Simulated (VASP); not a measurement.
VASP ran on this input.

**KPOINTS**
```
Automatic mesh
0
Gamma
6 6 5
0 0 0
```

### POSCAR
```
Sr(AlH)2
1
    4.5394800000     0.0000000000     0.0000000000
   -2.2697400000     3.9313050000     0.0000000000
    0.0000000000     0.0000000000     4.7088800000
Sr Al H
1 2 2
Direct
  0.0000000000   0.0000000000   0.0000000000
  0.3333330000   0.6666670000   0.5393300000
  0.6666670000   0.3333330000   0.4606700000
  0.3333330000   0.6666670000   0.9029900000
  0.6666670000   0.3333330000   0.0970100000
```

INCAR:
```
SYSTEM = Sr(AlH)2
PREC = Accurate
ENCUT = 400
EDIFF = 1E-6
NELM = 60
ALGO = VeryFast
LREAL = .FALSE.
LASPH = .TRUE.
ISMEAR = 1
SIGMA = 0.1
GGA = PE
LMAXMIX = 4
LWAVE = .FALSE.
LCHARG = .FALSE.
ISIF = 2
NELMDL = -1
```

POTCAR, in this order: Sr_sv Al H (PBE.64 set). Program: vasp_std.

Output of the run:

File standard output:
```
...
RMM:  21     0.674137807685E+03    0.89433E+01    0.32347E+01  1404   0.710E+01    0.226E+03
RMM:  22     0.684826565058E+03    0.10689E+02    0.46519E+00  1404   0.813E+01    0.236E+03
RMM:  23     0.703560250817E+03    0.18734E+02    0.91863E+01  1403   0.101E+02    0.268E+03
RMM:  24     0.712845099415E+03    0.92848E+01    0.85721E+01  1404   0.741E+01    0.269E+03
RMM:  25     0.715148530079E+03    0.23034E+01    0.42036E+01  1404   0.632E+01    0.285E+03
RMM:  26     0.717744790676E+03    0.25963E+01    0.19847E-01  1404   0.580E+01    0.278E+03
RMM:  27     0.708856494995E+03   -0.88883E+01   -0.49190E+00  1403   0.549E+01    0.300E+03
RMM:  28     0.711469634642E+03    0.26131E+01    0.14310E+00  1404   0.498E+01    0.291E+03
RMM:  29     0.718104782178E+03    0.66351E+01   -0.32923E+00  1404   0.492E+01    0.264E+03
RMM:  30     0.719326348987E+03    0.12216E+01   -0.37230E+01  1402   0.566E+01    0.220E+03
RMM:  31     0.715195919512E+03   -0.41304E+01    0.70663E+00  1401   0.475E+01    0.242E+03
RMM:  32     0.712853048630E+03   -0.23429E+01   -0.41684E+01  1401   0.615E+01    0.198E+03
RMM:  33     0.720998607258E+03    0.81456E+01    0.23707E+01  1404   0.471E+01    0.220E+03
RMM:  34     0.707953687812E+03   -0.13045E+02   -0.36590E+01  1396   0.566E+01    0.189E+03
RMM:  35     0.721979781932E+03    0.14026E+02    0.36354E+01  1404   0.500E+01    0.192E+03
RMM:  36     0.722886129108E+03    0.90635E+00   -0.32626E+00  1404   0.454E+01    0.202E+03
RMM:  37     0.710660074963E+03   -0.12226E+02   -0.19298E+01  1397   0.498E+01    0.189E+03
RMM:  38     0.717189550454E+03    0.65295E+01    0.27994E+01  1404   0.461E+01    0.190E+03
RMM:  39     0.708279134755E+03   -0.89104E+01   -0.30007E+01  1400   0.466E+01    0.184E+03
RMM:  40     0.693777409694E+03   -0.14502E+02   -0.40654E+01  1395   0.488E+01    0.175E+03
RMM:  41     0.679119762754E+03   -0.14658E+02   -0.61374E+01  1398   0.498E+01    0.162E+03
RMM:  42     0.666530710681E+03   -0.12589E+02   -0.48378E+01  1404   0.505E+01    0.148E+03
RMM:  43     0.656445992468E+03   -0.10085E+02   -0.40109E+01  1404   0.476E+01    0.137E+03
RMM:  44     0.650084044820E+03   -0.63619E+01   -0.23178E+01  1404   0.448E+01    0.129E+03
RMM:  45     0.647182541667E+03   -0.29015E+01   -0.78678E+00  1399   0.442E+01    0.118E+03
RMM:  46     0.650708006656E+03    0.35255E+01   -0.64919E+00  1396   0.426E+01    0.106E+03
RMM:  47     0.666226342677E+03    0.15518E+02   -0.29972E+00  1403   0.471E+01    0.997E+02
RMM:  48     0.671502449064E+03    0.52761E+01    0.14824E+01  1404   0.445E+01    0.948E+02
RMM:  49     0.682445415473E+03    0.10943E+02    0.32546E+01  1403   0.507E+01    0.908E+02
RMM:  50     0.689787438406E+03    0.73420E+01    0.10224E+01  1404   0.528E+01    0.889E+02
RMM:  51     0.692164348474E+03    0.23769E+01    0.88649E+00  1404   0.506E+01    0.881E+02
RMM:  52     0.690094674247E+03   -0.20697E+01    0.51032E+00  1404   0.461E+01    0.899E+02
RMM:  53     0.688656039054E+03   -0.14386E+01    0.65116E+00  1404   0.433E+01    0.897E+02
RMM:  54     0.685685766383E+03   -0.29703E+01   -0.63998E+00  1404   0.412E+01    0.899E+02
RMM:  55     0.684587995360E+03   -0.10978E+01    0.38844E+00  1404   0.392E+01    0.893E+02
RMM:  56     0.686284966106E+03    0.16970E+01    0.70505E+00  1404   0.383E+01    0.883E+02
RMM:  57     0.650411967056E+03   -0.35873E+02   -0.86462E+01  1404   0.871E+01    0.913E+02
RMM:  58     0.660125966514E+03    0.97140E+01   -0.99076E+00  1404   0.443E+01    0.947E+02
RMM:  59     0.658965716342E+03   -0.11603E+01   -0.90383E+00  1402   0.442E+01    0.927E+02
RMM:  60     0.659600046562E+03    0.63433E+00   -0.43951E+01  1403   0.644E+01

 -----------------------------------------------------------------------------
|                                                                             |
|           W    W    AA    RRRRR   N    N  II  N    N   GGGG   !!!           |
|           W    W   A  A   R    R  NN   N  II  NN   N  G    G  !!!           |
|           W    W  A    A  R    R  N N  N  II  N N  N  G       !!!           |
|           W WW W  AAAAAA  RRRRR   N  N N  II  N  N N  G  GGG   !            |
|           WW  WW  A    A  R   R   N   NN  II  N   NN  G    G                |
|           W    W  A    A  R    R  N    N  II  N    N   GGGG   !!!           |
|                                                                             |
|     The electronic self-consistency was not achieved in the given           |
|     number of steps (NELM). The forces and other quantities evaluated       |
|     might not be reliable so examine the results carefully. If you find     |
|     spurious results, we suggest increasing NELM, if you were close to      |
|     convergence or switching to a different ALGO or adjusting the           |
|     density mixing parameters otherwise.                                    |
|                                                                             |
 -----------------------------------------------------------------------------

   1 F= 0.65960005E+03 E0= 0.65960016E+03  d E =-.346864E-03
```

File OUTCAR:
```
------------------------ aborting loop EDIFF was not reached (unconverged)  ----------------------------
  FORCE on cell =-STRESS in cart. coord.  units (eV):
  Direction    XX          YY          ZZ          XY          YZ          ZX
  --------------------------------------------------------------------------------------
  Total      301.0172887    301.0172887    288.0477278      0.0000000     -0.0000000      0.0000000
  in kB     5739.0704126   5739.0704127   5491.7981598      0.0000000     -0.0000000      0.0000000
  external PRESSURE =    5656.6463284 kB  Pullay stress =       0.0000000 kB
  volume of cell :       84.04
      direct lattice vectors                 reciprocal lattice vectors
     4.539480000  0.000000000  0.000000000     0.220289549  0.127184230  0.000000000
    -2.269740000  3.931305000  0.000000000     0.000000000  0.254368460  0.000000000
     0.000000000  0.000000000  4.708880000     0.000000000  0.000000000  0.212364724
 POSITION                                       TOTAL-FORCE (eV/Angst)
 -----------------------------------------------------------------------------------
      0.00000      0.00000      0.00000         0.000000      0.000000     -0.000000
     -0.00000      2.62087      2.53964         0.000000     -0.000000     -2.300118
      2.26974      1.31043      2.16924         0.000000      0.000000      2.300118
     -0.00000      2.62087      4.25207        -0.000000     -0.000000      2.017810
      2.26974      1.31043      0.45681        -0.000000      0.000000     -2.017810
 -----------------------------------------------------------------------------------
    total drift:                               -0.000000     -0.000000      0.000000
  FREE ENERGIE OF THE ION-ELECTRON SYSTEM (eV)
  ---------------------------------------------------
  free  energy   TOTEN  =       659.6000465625 eV

  energy  without entropy=      659.6003934265  energy(sigma->0) =      659.60016218
```
(Selected blocks of OUTCAR.)

Read input and log: which fault does this run have?
(A) ALGO = VeryFast starts from random orbitals with almost no delay (NELMDL = -1)
(B) Methfessel-Paxton smearing was used on a material with a gap
(C) the mesh has unequal divisions along equivalent axes and breaks the lattice's symmetry
(D) MAGMOM holds more values than there are atoms

A, ALGO = VeryFast starts from random orbitals with almost no delay (NELMDL = -1). The run did not converge; its last values are not results. Against the sound run, the energy per atom (σ→0) goes up by 135.397 eV/atom; the pressure goes up by 565.89 GPa; the largest force rises by 2.242 eV/Å.

To mend it, set ALGO = Normal, remove NELMDL.

The mended run (PBE GGA, plane waves, VASP's PBE PAW potentials (set 64)) converges, and its OSZICAR ends with
```
   1 F= -.17387125E+02 E0= -.17387082E+02  d E =-.127059E-03
```

The structure comes from a computed database's Al2SrH2 entry (P-3m1); how it stands against other phases isn't given here. The cell was not relaxed at this level.
